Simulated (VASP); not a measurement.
# Ga3Mo3Cl (Pm-3m) in VASP: density of states with RPBE

Aim: the density of states of Ga3Mo3Cl with RPBE.

Everything below comes from runs of VASP 6.6.1. Logs are shortened: lines on timing, memory, paths and dates and some standing lists are left out, and cuts for length are marked.

## 1. The crystal as given

It takes space group Pm-3m (No. 221, cubic). The conventional cell has a = 4.820 Å, b = 4.820 Å, c = 4.820 Å, α = 90.00°, β = 90.00°, γ = 90.00°. Ga (site symmetry 4/mmm) has 4 Mo at 2.41 Å as nearest neighbours. Mo (site symmetry 4/mmm) is surrounded by 4 Ga at 2.41 Å and 2 Cl at 2.41 Å. Cl (site symmetry m-3m) has 6 Mo at 2.41 Å as nearest neighbours.

The cell was built by a generator and needn't be a form met in nature.

## 2. Density of states, RPBE

POSCAR

```
Ga3Mo3Cl
4.8202
    1.000009810796      0.000000000000      0.000000000000
    0.000000000000      1.000009810796      0.000000000000
    0.000000000000      0.000000000000      1.000009810796
Ga Mo Cl
3 3 1
Direct
    0.0000000000      0.5000000000      0.0000000000
    0.0000000000      0.0000000000      0.5000000000
    0.5000000000      0.0000000000      0.0000000000
    0.5000000000      0.0000000000      0.5000000000
    0.5000000000      0.5000000000      0.0000000000
    0.0000000000      0.5000000000      0.5000000000
    0.5000000000      0.5000000000      0.5000000000
```

INCAR.step1

```
SYSTEM = Ga3Mo3Cl
PREC = Accurate
ENCUT = 500
EDIFF = 1E-7
ISMEAR = 0
SIGMA = 0.1
LREAL = .FALSE.
LASPH = .TRUE.
NELM = 60
ALGO = Fast
ISIF = 2
LWAVE = .FALSE.
LCHARG = .TRUE.
LMAXMIX = 4
GGA = RP
NBANDS = 26
```

KPOINTS.step1

```
Automatic mesh
0
G
  6 6 6
  0 0 0
```

INCAR.step2

```
SYSTEM = Ga3Mo3Cl
PREC = Accurate
ENCUT = 500
EDIFF = 1E-7
ISMEAR = -5
SIGMA = 0.1
LREAL = .FALSE.
LASPH = .TRUE.
NELM = 60
ALGO = Fast
ISIF = 2
LWAVE = .FALSE.
LCHARG = .FALSE.
LMAXMIX = 4
GGA = RP
LORBIT = 11
NBANDS = 26
NEDOS = 2001
ICHARG = 11
```

KPOINTS.step2

```
Automatic mesh
0
G
  9 9 9
  0 0 0
```

Potentials or basis: VASP PAW PBE potentials, release 64 (Ga, Mo, Cl).

Started as:

```
$ cat potpaw_PBE.64/Ga/POTCAR potpaw_PBE.64/Mo/POTCAR potpaw_PBE.64/Cl/POTCAR > POTCAR
$ cp INCAR.step1 INCAR
$ cp KPOINTS.step1 KPOINTS
$ mpirun -np 1 vasp_std > vasp.out
$ cp INCAR.step2 INCAR
$ cp KPOINTS.step2 KPOINTS
$ mpirun -np 1 vasp_std > vasp.out
```

OUTCAR:

```text
SYSTEM = Ga3Mo3Cl
   PREC = Accurate
   ENCUT = 500
   EDIFF = 1E-7
   ISMEAR = -5
   LREAL = .FALSE.
   LASPH = .TRUE.
   NELM = 60
   ISIF = 2
   GGA = RP
   LORBIT = 11
   ICHARG = 11

 ion  position               nearest neighbor table
   1  0.000  0.500  0.000-   5 2.41   6 2.41   6 2.41   5 2.41
   2  0.000  0.000  0.500-   4 2.41   6 2.41   6 2.41   4 2.41
   3  0.500  0.000  0.000-   4 2.41   5 2.41   4 2.41   5 2.41
   4  0.500  0.000  0.500-   2 2.41   3 2.41   7 2.41   3 2.41   7 2.41   2 2.41   5 3.41   5 3.41
                             6 3.41   5 3.41   5 3.41   6 3.41   6 3.41   6 3.41
   5  0.500  0.500  0.000-   1 2.41   3 2.41   7 2.41   7 2.41   3 2.41   1 2.41   6 3.41   6 3.41
                             4 3.41   4 3.41   4 3.41   4 3.41   6 3.41   6 3.41
   6  0.000  0.500  0.500-   1 2.41   2 2.41   7 2.41   1 2.41   2 2.41   7 2.41   5 3.41   4 3.41
                             4 3.41   4 3.41   5 3.41   5 3.41   5 3.41   4 3.41
   7  0.500  0.500  0.500-   4 2.41   5 2.41   6 2.41   5 2.41   4 2.41   6 2.41

  LATTYP: Found a simple cubic cell.
 ALAT       =     4.8202472900

  Lattice vectors:

 A1 = (   4.8202472900,   0.0000000000,   0.0000000000)
 A2 = (   0.0000000000,   4.8202472900,   0.0000000000)
 A3 = (   0.0000000000,   0.0000000000,   4.8202472900)

Analysis of symmetry for initial positions (statically):
=====================================================================
 Subroutine PRICEL returns:
 Original cell was already a primitive cell.

 Routine SETGRP: Setting up the symmetry group for a
 simple cubic supercell.

 Subroutine GETGRP returns: Found 48 space group operations
 (whereof 48 operations were pure point group operations)
 out of a pool of 48 trial point group operations.

The static configuration has the point symmetry O_h .

Analysis of symmetry for dynamics (positions and initial velocities):
=====================================================================
 Subroutine PRICEL returns:
 Original cell was already a primitive cell.

 Routine SETGRP: Setting up the symmetry group for a
 simple cubic supercell.

 Subroutine GETGRP returns: Found 48 space group operations
 (whereof 48 operations were pure point group operations)
 out of a pool of 48 trial point group operations.

The dynamic configuration has the point symmetry O_h .

 Subroutine INISYM returns: Found 48 space group operations
 (whereof 48 operations are pure point group operations),
 and found     1 'primitive' translations

----------------------------------------------------------------------------------------

                                     Primitive cell

  volume of cell :     111.9974

  direct lattice vectors                    reciprocal lattice vectors
     4.820247290  0.000000000  0.000000000     0.207458236  0.000000000  0.000000000
     0.000000000  4.820247290  0.000000000     0.000000000  0.207458236  0.000000000
     0.000000000  0.000000000  4.820247290     0.000000000  0.000000000  0.207458236

  length of vectors
     4.820247290  4.820247290  4.820247290     0.207458236  0.207458236  0.207458236

  position of ions in fractional coordinates (direct lattice)
     0.000000000  0.500000000  0.000000000
     0.000000000  0.000000000  0.500000000
     0.500000000  0.000000000  0.000000000
     0.500000000  0.000000000  0.500000000
     0.500000000  0.500000000  0.000000000
     0.000000000  0.500000000  0.500000000
     0.500000000  0.500000000  0.500000000

  ion indices of the primitive-cell ions
   primitive index   ion index
                 1           1
                 2           2
                 3           3
                 4           4
                 5           5
                 6           6
                 7           7

----------------------------------------------------------------------------------------

 KPOINTS: Automatic mesh

Automatic generation of k-mesh.
 Grid dimensions read from file:
 generate k-points for:    9    9    9

 Generating k-lattice:

  Cartesian coordinates                     Fractional coordinates (reciprocal lattice)
     0.023050915  0.000000000  0.000000000     0.111111111  0.000000000  0.000000000
     0.000000000  0.023050915  0.000000000     0.000000000  0.111111111  0.000000000
     0.000000000  0.000000000  0.023050915     0.000000000  0.000000000  0.111111111

  Length of vectors
     0.023050915  0.023050915  0.023050915

  Shift w.r.t. Gamma in fractional coordinates (k-lattice)
     0.000000000  0.000000000  0.000000000

 TETIRR: Found    353 inequivalent tetrahedra from     4374

 Subroutine IBZKPT returns following result:
 ===========================================

 Found     35 irreducible k-points:

 Following reciprocal coordinates:
            Coordinates               Weight
  0.000000  0.000000  0.000000      1.000000
  0.111111  0.000000  0.000000      6.000000
  0.222222  0.000000  0.000000      6.000000
  0.333333  0.000000  0.000000      6.000000
  0.444444  0.000000  0.000000      6.000000
  0.111111  0.111111  0.000000     12.000000
[... 16 lines left out ...]
  0.333333  0.333333  0.111111     24.000000
  0.444444  0.333333  0.111111     48.000000
 [... further k-points ...]
   k-points           NKPTS =     35   k-points in BZ     NKDIM =     35   number of bands    NBANDS=     26
   number of dos      NEDOS =   2001   number of ions     NIONS =      7
   total plane-waves  NPLWV =  46656
   dimension x,y,z NGX =    36 NGY =   36 NGZ =   36
   dimension x,y,z NGXF=    72 NGYF=   72 NGZF=   72
   ions per type =               3   3   1
   NGX,Y,Z   is equivalent  to a cutoff of  12.42, 12.42, 12.42 a.u.
   NGXF,Y,Z  is equivalent  to a cutoff of  24.83, 24.83, 24.83 a.u.
 SYSTEM =  Ga3Mo3Cl
   PREC   = accura    normal or accurate (medium, high low for compatibility)
   ISTART =      0    job   : 0-new  1-cont  2-samecut
   ICHARG =     11    charge: 1-file 2-atom 10-const
   ISPIN  =      1    spin polarized calculation?
   LNONCOLLINEAR =      F non collinear calculations
   LSORBIT =      F    spin-orbit coupling
   LASPH  =      T    aspherical Exc in radial PAW
   ENCUT  =  500.0 eV  36.75 Ry    6.06 a.u.   8.79  8.79  8.79*2*pi/ulx,y,z
   NELM   =     60;   NELMIN=  2; NELMDL=  0     # of ELM steps
   EDIFF  = 0.1E-06   stopping-criterion for ELM
   LREAL  =      F    real-space projection
   EDIFFG = 0.1E-05   stopping-criterion for IOM
   NSW    =      0    number of steps for IOM
   IBRION =     -1    ionic relax: 0-MD 1-quasi-New 2-CG
   NFREE  =      0    steps in history (QN), initial steepest desc. (CG)
   ISIF   =      2    stress and relaxation
   ISYM   =      2    0-nonsym 1-usesym 2-fastsym
   POTIM  = 0.5000    time-step for ionic-motion
   TEBEG  =    0.0;   TEEND  =   0.0 temperature during run
   PSTRESS=    0.0 pullay stress
   NELECT =      34.0000    total number of electrons
   NUPDOWN=      -1.0000    fix difference up-down
   EMIN   =  10.00;   EMAX   =-10.00  energy-range for DOS
   EFERMI =   0.00;   METHOD = LEGACY
   ISMEAR =    -5;   SIGMA  =   0.10  broadening in eV -4-tet -1-fermi 0-gaus
   EFERMI_NEDOS =   21; number of points for ismear=-14 and -15
   IALGO  =     68    algorithm
   IMIX   =      4    mixing-type and parameters
     AMIX     =   0.40;   BMIX     =  1.00
     AMIX_MAG =   1.60;   BMIX_MAG =  1.00
  volume/ion in A,a.u.               =      16.00       107.97
  Fermi-wavevector in a.u.,A,eV,Ry     =   1.100268  2.079205 16.471073  1.210590
  Thomas-Fermi vector in A             =   2.236676
   LORBIT       =     11    0 simple, 1 ext, 2 COOP (PROOUT), +10 PAW based schemes
   GGA     = RP    functional components
   LHFCALC =     F    Hartree Fock is set to
   AEXX    =    0.0000 exact exchange contribution
   IVDW    =     0    specifies the selected vdW correction
   LEPSILON=     F    determine dielectric tensor
   LRPA    =     F    only Hartree local field effects (RPA)
 non-spin polarized calculation
 RMM-DIIS sequential band-by-band and
 Fermi weights with tetrahedron method with Bloechl corrections
  energy-cutoff  :      500.00
  volume of cell :      112.00
 maximum number of plane-waves:      2897
 NGX is ok and might be reduce to    36

 number of electron      34.0000001 magnetization

 Free energy of the ion-electron system (eV)
  ---------------------------------------------------
  ext. energy  EPLUGINS =         0.00000000
  ---------------------------------------------------
  free energy    TOTEN  =       -33.57746751 eV

  energy without entropy =      -33.57746751  energy(sigma->0) =      -33.57746751

 E-fermi :   5.7468     XC(G=0): -11.4458

 val. band max:        5.7449410762   @ k =   0.3333   0.3333   0.2222
 cond. band min:       5.7053681471   @ k =   0.1111   0.1111   0.1111
 fundamental gap:     -0.0395729291
 Fermi energy:         5.7467803805

 k-point     1 :       0.0000    0.0000    0.0000
  band No.  band energies     occupation
      1     -14.4840      2.00000
      2      -3.5912      2.00000
      3      -2.1767      2.00000
      4      -2.1767      2.00000
      5      -2.1767      2.00000
      6      -0.9109      2.00000
[... 18 lines left out ...]
     25       8.4660      0.00000
     26       8.4671      0.00000

 k-point     2 :       0.1111    0.0000    0.0000
  band No.  band energies     occupation
      1     -14.4586      2.00000
      2      -3.5436      2.00000
      3      -2.3681      2.00000
      4      -2.1994      2.00000
      5      -2.1994      2.00000
      6      -0.9157      2.00000
[... 18 lines left out ...]
     25       8.5769      0.00000
     26       8.5799      0.00000

 k-point     3 :       0.2222    0.0000    0.0000
  band No.  band energies     occupation
      1     -14.3928      2.00000
      2      -3.5020      2.00000
      3      -2.6635      2.00000
      4      -2.2554      2.00000
      5      -2.2554      2.00000
      6      -1.0035      2.00000
[... 18 lines left out ...]
     25       8.7354      0.00000
     26       8.8631      0.00000

 k-point     4 :       0.3333    0.0000    0.0000
  band No.  band energies     occupation
      1     -14.3156      2.00000
      2      -3.7128      2.00000
      3      -2.5600      2.00000
      4      -2.3164      2.00000
      5      -2.3164      2.00000
      6      -1.2453      2.00000
[... 18 lines left out ...]
     25       8.6908      0.00000
     26       9.0941      0.00000
[... 496 lines left out ...]
      1     -14.1433      2.00000
      2      -3.9223      2.00000
      3      -3.1574      2.00000
      4      -2.6731      2.00000
      5      -1.7012      2.00000
      6      -1.2767      2.00000
[... 18 lines left out ...]
     25       9.0551      0.00000
     26       9.6669      0.00000

 k-point    23 :       0.3333    0.3333    0.1111
  band No.  band energies     occupation
      1     -14.1167      2.00000
      2      -3.6747      2.00000
      3      -3.6077      2.00000
      4      -2.6924      2.00000
      5      -1.7809      2.00000
      6      -0.7694      2.00000
[... 18 lines left out ...]
     25       9.0781      0.00000
     26       9.2556      0.00000

 k-point    24 :       0.4444    0.3333    0.1111
  band No.  band energies     occupation
      1     -14.0633      2.00000
      2      -3.9209      2.00000
      3      -3.6373      2.00000
      4      -2.7160      2.00000
      5      -1.4030      2.00000
      6      -0.9771      2.00000
[... 18 lines left out ...]
     25       9.0919      0.00000
     26       9.7354      0.00000

 [... further k-points ...]

------------------------ aborting loop because EDIFF is reached ----------------------------------------

  FORCE on cell =-STRESS in cart. coord.  units (eV):
  Direction    XX          YY          ZZ          XY          YZ          ZX
  --------------------------------------------------------------------------------------
  -------------------------------------------------------------------------------------
  Total       17.1623352     17.1623352     17.1623352      0.0000000     -0.0000000      0.0000000
  in kB      245.5155510    245.5155510    245.5155510      0.0000000     -0.0000000      0.0000000
  external PRESSURE =     245.5155510 kB  Pullay stress =       0.0000000 kB

 VOLUME and BASIS-vectors are now :
 -----------------------------------------------------------------------------
  energy-cutoff  :      500.00
  volume of cell :      112.00
      direct lattice vectors                 reciprocal lattice vectors
     4.820247290  0.000000000  0.000000000     0.207458236  0.000000000  0.000000000
     0.000000000  4.820247290  0.000000000     0.000000000  0.207458236  0.000000000
     0.000000000  0.000000000  4.820247290     0.000000000  0.000000000  0.207458236

 POSITION                                       TOTAL-FORCE (eV/Angst)
 -----------------------------------------------------------------------------------
      0.00000      2.41012      0.00000         0.000000      0.000000      0.000000
      0.00000      0.00000      2.41012         0.000000      0.000000      0.000000
      2.41012      0.00000      0.00000         0.000000      0.000000      0.000000
      2.41012      0.00000      2.41012         0.000000      0.000000      0.000000
      2.41012      2.41012      0.00000         0.000000      0.000000      0.000000
      0.00000      2.41012      2.41012         0.000000      0.000000      0.000000
      2.41012      2.41012      2.41012         0.000000      0.000000      0.000000
 -----------------------------------------------------------------------------------
    total drift:                                0.000000      0.000000      0.000000

  FREE ENERGIE OF THE ION-ELECTRON SYSTEM (eV)
  ---------------------------------------------------
  free  energy   TOTEN  =       -33.5774675079 eV

  energy  without entropy=      -33.5774675079  energy(sigma->0) =      -33.57746751

 total charge

# of ion       s       p       d       tot
------------------------------------------
    1        1.258   1.287   0.180   2.725
    2        1.258   1.287   0.180   2.725
    3        1.258   1.287   0.180   2.725
    4        0.384   0.428   4.688   5.500
    5        0.384   0.428   4.688   5.500
    6        0.384   0.428   4.688   5.500
    7        1.593   3.515   0.000   5.107
--------------------------------------------------
tot          6.518   8.658  14.603  29.779
```

It took 1.8 min on 1 thread of Intel Xeon Platinum 8559C (Emerald Rapids), shared host; peak memory 0.25 GiB.

What came out:

| Property | Result |
| --- | --- |
| Valence electrons inside the program's atomic spheres | Ga 2.73; Mo 5.50; Cl 5.11 |

Levels at points of the mesh, in eV from the Fermi level:
```tsv
k point	band 14	band 15	band 16	band 17	band 18	band 19	band 20	band 21
(0.00, 0.00, 0.00)	-0.99	-0.99	-0.41	-0.41	-0.41	0.87	1.16	1.16
```

States per cell in windows of 1 eV (zero at the Fermi level; states under -8 eV left out):
```
from (eV)  total  Mo4_d  Mo6_d  Mo5_d  Ga1_p  Ga2_p  Ga3_p
     -8.0   1.62   0.09   0.09   0.09   0.02   0.02   0.02
     -7.0   2.78   0.22   0.22   0.22   0.02   0.02   0.02
     -6.0   1.30   0.09   0.09   0.09   0.01   0.01   0.01
     -5.0   0.44   0.06   0.06   0.06   0.04   0.04   0.04
     -4.0   6.71   1.20   1.20   1.20   0.50   0.50   0.50
     -3.0   4.26   0.82   0.82   0.82   0.35   0.35   0.35
     -2.0   3.14   0.67   0.67   0.67   0.18   0.18   0.18
     -1.0   5.38   1.27   1.27   1.27   0.14   0.14   0.14
      0.0   6.61   1.55   1.55   1.55   0.19   0.19   0.19
      1.0   4.39   0.89   0.89   0.89   0.18   0.18   0.18
      2.0   2.74   0.42   0.42   0.42   0.17   0.17   0.17
      3.0   3.41   0.45   0.45   0.45   0.22   0.22   0.22
      4.0   1.01   0.15   0.15   0.15   0.03   0.03   0.03
      5.0   0.00   0.00   0.00   0.00   0.00   0.00   0.00
```

Caveat: the PAW data sets were made with another functional, which shifts forces and pressure a little; tetrahedron occupations give inexact forces and stress in metals.

## 3. For comparison

An earlier run on the cell as given: functional PBE; potentials or basis VASP PAW PBE potentials, release 64 (Ga_d, Mo_sv, Cl); cutoff 520 eV; k mesh 6 × 6 × 6; occupations fermi-dirac, width 0.05 eV; no spin polarisation.

- Pressure: 23.8 GPa
- Band gap on the k mesh: none (metal or under the smearing width)
